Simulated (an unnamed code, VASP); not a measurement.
# TiSe: VASP beside the unnamed code

The input INCAR:

```
ALGO     = Normal         # electronic algorithm
EDIFF    = 1E-7           # SCF threshold, eV
ENCUT    = 520            # plane-wave cutoff, eV
GGA      = PS             # functional
ISIF     = 2              # what is computed and relaxed
ISMEAR   = -1             # smearing method
LASPH    = True           # aspherical terms in the spheres
LCHARG   = False          # write CHGCAR
LREAL    = False          # projectors in reciprocal space
LWAVE    = False          # write WAVECAR
NBANDS   = 26             # bands
NELM     = 60             # most SCF steps
PREC     = Accurate       # precision mode
SIGMA    = 0.05           # smearing width, eV
```

The input KPOINTS:

```
k-points
0
Gamma
  9 9 5
```

POSCAR

```
TiSe
1.0
    3.5825702233      0.0000000000      0.0000000000
   -1.7912851117      3.1025968243      0.0000000000
    0.0000000000      0.0000000000      6.2611932535
Se Ti
2 2
Direct
    0.6666666667      0.3333333333      0.7500000000
    0.3333333333      0.6666666667      0.2500000000
    0.0000000000      0.0000000000      0.5000000000
    0.0000000000      0.0000000000      0.0000000000
```

File input.yaml:

```yaml
crystal:
  lattice:
    - [3.5825702233, 0.0, 0.0]
    - [-1.7912851117, 3.1025968243, 0.0]
    - [0.0, 0.0, 6.2611932535]
  atoms:
    - { symbol: Se, position: [0.6666666667, 0.3333333333, 0.75] }
    - { symbol: Se, position: [0.3333333333, 0.6666666667, 0.25] }
    - { symbol: Ti, position: [0.0, 0.0, 0.5] }
    - { symbol: Ti, position: [0.0, 0.0, 0.0] }
hamiltonian:
  xc: pbesol
  pseudopotentials: { kind: paw }
kpoints:
  mp_grid: { grid: [9, 9, 5] }
scf:
  occupations: { method: fermi_dirac, width: 0.05 }
output:
  forces: true
  stress: true
  eigenvalues: true
```

Change from the starting cell: volume scaled by 1.02.

Alike in both runs: task single point; functional PBEsol; k mesh 9 × 9 × 5; occupations fermi-dirac, width 0.05 eV; no spin polarisation.

```csv
,VASP,unnamed code
version,VASP 6.6.1,unnamed code
potentials or method,"VASP PAW PBE potentials, release 64 (Se, Ti_sv)",unnamed-code PAW
plane-wave cutoff (eV),520,420
valence electrons in the cell,36,56
```

The unnamed code gave:

| Property | Result |
| --- | --- |
| gap on the k mesh at the Fermi level (eV) | none |
| pressure (GPa) | -2.9 |
| largest component of the traceless stress (GPa) | 5.99 |

Task: Estimate VASP's values.

Result: gap on the k mesh at the Fermi level (eV): none; pressure (GPa): -2.7; largest component of the traceless stress (GPa): 6.00.

A gap of «none» marks a metal or a gap that the smearing closes. With one functional, cell and mesh, what is left measures potentials, basis and numerics. The two sets of potentials don't hold the same shells in valence.

Caveats: the PAW data sets were made with another functional, which shifts forces and pressure a little (VASP); the PAW data sets come from PBE, with cores solved anew for the run's functional, which leaves a small shift of forces and pressure (unnamed code).

Run times:

- unnamed code: 4.4 s of wall time on 1 thread of an Intel Xeon at 2.3 GHz, started by `dft run input.yaml --threads 1 --pin off --max-ram 3584MiB --backend cpu --events-out ev --progress --plain --runs-dir out`.

Each run was timed once on a host shared with other jobs, which can slow it. A run may also have computed things that aren't shown. The unnamed code was a development build.
